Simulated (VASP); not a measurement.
VASP ran on this input.

**KPOINTS**
```
Automatic mesh
0
Gamma
6 6 6
0 0 0
```

### INCAR
```
SYSTEM = Si
PREC = Accurate
ENCUT = 180
EDIFF = 1E-6
NELM = 100
ALGO = Normal
LREAL = .FALSE.
LASPH = .TRUE.
ISMEAR = 0
SIGMA = 0.05
GGA = PE
LWAVE = .FALSE.
LCHARG = .FALSE.
ISIF = 3
IBRION = 2
NSW = 40
EDIFFG = -0.01
```

File POSCAR:
```
Si
1
    0.0000000000     2.7155000000     2.7155000000
    2.7155000000     0.0000000000     2.7155000000
    2.7155000000     2.7155000000     0.0000000000
Si
2
Direct
  0.0000000000   0.0000000000   0.0000000000
  0.2500000000   0.2500000000   0.2500000000
```

POTCAR, in this order: Si (PBE.64 set). Program: vasp_std.

Output

**standard output**
```
 POSCAR found type information on POSCAR Si
 POSCAR found :  1 types and       2 ions
 Reading from existing POTCAR
 Reading from existing POTCAR
 LDA part: xc-table for (Slater+PW92), standard interpolation
 POSCAR, INCAR and KPOINTS ok, starting setup
 WAVECAR not read
 entering main loop
       N       E                     dE             d eps       ncg     rms          rms(c)
DAV:   1    -0.370904264299E+01   -0.37090E+01   -0.19218E+03   256   0.348E+02
DAV:   2    -0.108770290679E+02   -0.71680E+01   -0.64774E+01   408   0.467E+01
DAV:   3    -0.109400768834E+02   -0.63048E-01   -0.63048E-01   344   0.539E+00
DAV:   4    -0.109401817738E+02   -0.10489E-03   -0.10489E-03   384   0.205E-01
DAV:   5    -0.109401817967E+02   -0.22966E-07   -0.23036E-07   312   0.325E-03    0.650E+00
DAV:   6    -0.108131817831E+02    0.12700E+00   -0.80612E-02   312   0.146E+00    0.400E+00
DAV:   7    -0.107550794839E+02    0.58102E-01   -0.15744E-01   320   0.218E+00    0.201E-01
DAV:   8    -0.107559977678E+02   -0.91828E-03   -0.35377E-03   280   0.420E-01    0.712E-02
DAV:   9    -0.107562355667E+02   -0.23780E-03   -0.22539E-04   360   0.114E-01    0.637E-02
DAV:  10    -0.107562648589E+02   -0.29292E-04   -0.35166E-05   272   0.440E-02    0.124E-02
DAV:  11    -0.107562641574E+02    0.70144E-06   -0.63090E-07   352   0.506E-03
   1 F= -.10756264E+02 E0= -.10756264E+02  d E =-.107563E+02
 curvature:   0.00 expect dE= 0.000E+00 dE for cont linesearch  0.000E+00
 trial: gam= 0.00000 g(F)=  0.181E-45 g(S)=  0.170E-01 ort = 0.000E+00 (trialstep = 0.100E+01)
 search vector abs. value=  0.170E-01
 bond charge predicted
       N       E                     dE             d eps       ncg     rms          rms(c)
DAV:   1    -0.107656314472E+02   -0.93666E-02   -0.25772E-01   304   0.281E+00    0.492E-01
DAV:   2    -0.107612197866E+02    0.44117E-02   -0.33702E-03   280   0.358E-01    0.284E-01
DAV:   3    -0.107589524965E+02    0.22673E-02   -0.46058E-03   296   0.341E-01    0.103E-01
DAV:   4    -0.107589529643E+02   -0.46783E-06   -0.32197E-05   320   0.473E-02    0.929E-02
DAV:   5    -0.107589402209E+02    0.12743E-04   -0.13988E-05   304   0.247E-02    0.256E-02
DAV:   6    -0.107589407132E+02   -0.49226E-06   -0.89312E-08   184   0.244E-03
   2 F= -.10758941E+02 E0= -.10758941E+02  d E =-.267656E-02
 trial-energy change:   -0.002677  1 .order   -0.002950   -0.016972    0.011073
 step:   0.5911(harm=  0.6052)  dis= 0.00000  next Energy=   -10.761223 (dE=-0.496E-02)
 bond charge predicted
       N       E                     dE             d eps       ncg     rms          rms(c)
DAV:   1    -0.107623082127E+02   -0.33680E-02   -0.43845E-02   304   0.117E+00    0.207E-01
DAV:   2    -0.107615836778E+02    0.72453E-03   -0.56195E-04   272   0.146E-01    0.118E-01
DAV:   3    -0.107612018356E+02    0.38184E-03   -0.77141E-04   296   0.140E-01    0.430E-02
DAV:   4    -0.107612027947E+02   -0.95912E-06   -0.54079E-06   320   0.195E-02
   3 F= -.10761203E+02 E0= -.10761203E+02  d E =-.493864E-02
 curvature:  -0.30 expect dE=-0.210E-08 dE for cont linesearch -0.210E-08
 trial: gam=-0.00064 g(F)=  0.158E-43 g(S)=  0.695E-08 ort = 0.109E-04 (trialstep = 0.918E+00)
 search vector abs. value=  0.100E-09
 reached required accuracy - stopping structural energy minimisation
```

File OUTCAR:
```
------------------------ aborting loop because EDIFF is reached ----------------------------------------
  FORCE on cell =-STRESS in cart. coord.  units (eV):
  Direction    XX          YY          ZZ          XY          YZ          ZX
  --------------------------------------------------------------------------------------
  Total        0.0003100      0.0003100      0.0003100     -0.0000000      0.0000000     -0.0000000
  in kB        0.0121484      0.0121484      0.0121484     -0.0000000      0.0000000     -0.0000000
  external PRESSURE =       0.0121484 kB  Pullay stress =       0.0000000 kB
  volume of cell :       40.88
      direct lattice vectors                 reciprocal lattice vectors
    -0.000000000  2.734249291  2.734249291    -0.182865550  0.182865550  0.182865550
     2.734249291  0.000000000  2.734249291     0.182865550 -0.182865550  0.182865550
     2.734249291  2.734249291 -0.000000000     0.182865550  0.182865550 -0.182865550
 POSITION                                       TOTAL-FORCE (eV/Angst)
 -----------------------------------------------------------------------------------
      0.00000      0.00000      0.00000         0.000000      0.000000      0.000000
      1.36712      1.36712      1.36712        -0.000000     -0.000000     -0.000000
 -----------------------------------------------------------------------------------
    total drift:                               -0.000000     -0.000000     -0.000000
  FREE ENERGIE OF THE ION-ELECTRON SYSTEM (eV)
  ---------------------------------------------------
  free  energy   TOTEN  =       -10.7612027947 eV

  energy  without entropy=      -10.7612027947  energy(sigma->0) =      -10.76120279

 reached required accuracy - stopping structural energy minimisation
```
(Selected blocks of OUTCAR.)

Task: Read input and log: which fault does this run have?
(A) a line-mode KPOINTS file was used for a self-consistent run
(B) ENCUT is too low for a cell relaxation, which risks a volume biased by Pulay stress
(C) the Γ-only program was given a k-mesh
(D) LDA potentials were taken and GGA is not set, so the run is LDA and not PBE

Result: B, ENCUT is too low for a cell relaxation, which risks a volume biased by Pulay stress. The run ends without an error. Against the sound run, the energy per atom (σ→0) goes up by 0.032 eV/atom; the pressure hardly moves, and here neither does the relaxed volume (40.88 Å³ against 40.91 Å³); the band gap rises by 0.02 eV.

To mend it, set ENCUT = 400.

The mended run (PBE GGA, plane waves, VASP's PBE PAW potentials (set 64)) converges, and its OSZICAR ends with
```
   3 F= -.10826012E+02 E0= -.10826012E+02  d E =-.523825E-02
```

The compound is Si in the diamond structure.
